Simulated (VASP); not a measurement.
**HgBr2 (sg36): computed properties**

These are PBE GGA, VASP's PBE PAW potentials (set 64) (plane waves; VASP 6.6.1) values and carry that method's errors.

```yaml
space_group: Cmc2_1 (36)
cell: a = 5.086 Å, b = 6.977 Å, c = 13.987 Å, α = β = γ = 90.00°
volume_per_atom: 41.36 Å³/atom
density: 4.82 g/cm³
```

```xyz
6
Lattice="2.5429 -3.4883 0.0000 2.5429 3.4883 0.0000 0.0000 0.0000 13.9874" Properties=species:S:1:pos:R:3 pbc="T T T"
Hg     2.5429    -0.8504    11.6494
Hg     2.5429     0.8504     4.6557
Br     2.5429    -1.0030     6.2996
Br     2.5429     1.0030    13.2934
Br     2.5429    -2.7229    10.0258
Br     2.5429     2.7229     3.0320
```

The compound is HgBr2 in the sg36 structure. It was relaxed first, which changed the volume by +27 %. Symmetry was kept, so distortions that lower it aren't found.
